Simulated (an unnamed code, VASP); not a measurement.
**One calculation of OsC6, two programs**

```xyz
7
Lattice="0.0000 3.6351 3.6351 3.6351 0.0000 3.6351 3.6351 3.6351 0.0000" Properties=species:S:1:pos:R:3 pbc="T T T"
Os    0.0000    0.0000    0.0000
C     5.7832    3.6351    3.6351
C     1.4869    3.6351    3.6351
C     3.6351    5.7832    3.6351
C     3.6351    1.4869    3.6351
C     3.6351    3.6351    5.7832
C     3.6351    3.6351    1.4869
```

Alike in both runs: task relaxation of cell and atoms; functional PBE; k mesh 4 × 4 × 4; occupations gaussian, width 0.1 eV; no spin polarisation.

```csv
,VASP,unnamed code
version,VASP 6.6.1,unnamed code
potentials or method,"VASP PAW PBE potentials, release 64 (Os, C)","scalar-relativistic, plane waves, PAW"
plane-wave cutoff (eV),600,420
valence electrons in the cell,32,40
```

|  | VASP | unnamed code | unnamed code less VASP |
| --- | --- | --- | --- |
| gap on the k mesh at the Fermi level, each at its own relaxed structure (eV) | 0.95 | 0.92 | -0.032 |
| relaxed volume (Å³/atom) | 9.40 | 9.38 | -0.026 |
| relaxed cell length with the largest relative difference (Å) | 4.532 | 4.528 | -0.0042 |
| energy change over the relaxation (meV/atom) | -8897 | -8284 | +613.3 |

The two sets of potentials don't hold the same shells in valence.

Caveats: the volume moved by over 15 % (VASP); spin-orbit coupling is left out, which moves the levels of the heavy elements. A k mesh can miss the band edges.

Run times:

|  | VASP | unnamed code |
| --- | --- | --- |
| wall time | not given | 9.8 s |
| run on | 1 core | 1 thread |
| processor | Intel Xeon Platinum 8259CL (Skylake/Cascade Lake) | Intel Xeon 6975P-C (Granite Rapids) |
| launch command | `mpirun -np 1 vasp_std > vasp.out` | `dft run input.yaml --threads 1 --pin off --max-ram 2048MiB --backend cpu --events-out ev --progress --plain --runs-dir out` |

Each time is that of a single run on a host shared with other jobs, which can slow it. The unnamed code's time covers its whole relaxation, of 13 steps. The unnamed code was a development build. These times show the scale of the cost.
